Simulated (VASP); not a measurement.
Here is a VASP 6.6.1 calculation.

The input INCAR:

```
SYSTEM = LaS
ALGO = Normal
EDIFF = 1E-6
ENCUT = 500
GGA = PS
GGA_COMPAT = .FALSE.
ISIF = 2
ISMEAR = -1
LASPH = .TRUE.
LCHARG = .FALSE.
LMAXMIX = 6
LREAL = .FALSE.
LWAVE = .FALSE.
NBANDS = 16
NELM = 200
PREC = Accurate
SIGMA = 0.05
```

Contents of KPOINTS:

```
k-points
0
G
  7 7 7
  0 0 0
```

The input POSCAR:

```
LaS
1.0
    0.0000000000      2.7836397312      2.7836397312
    2.7836397312      0.0000000000      2.7836397312
    2.7836397312      2.7836397312      0.0000000000
La S
1 1
Direct
    0.0000000000      0.0000000000      0.0000000000
    0.5000000000      0.5000000000      0.5000000000
```

Potentials or basis: VASP PAW PBE potentials, release 64 (La, S).

Run with:

```sh
$ cat potpaw_PBE.64/La/POTCAR potpaw_PBE.64/S/POTCAR > POTCAR
$ mpirun -np 1 vasp_std > vasp.out
```

(1) Estimate the pressure.

(2) Predict the band gap on the k mesh.

## Answers

(1) 14.9 GPa.

(2) zero (an odd number of electrons rules out a gap without spin polarisation).

Caveat: the cell stands under pressure; the PAW data sets were made with another functional, which shifts forces and pressure a little; spin-orbit coupling is left out, which moves the levels of the heavy elements.

The PBEsol single point behind this (2 atoms in its input) took 12 s of wall time on one MPI rank of Intel Xeon 6975P-C (Granite Rapids). The host was shared with other jobs, which can slow a run.
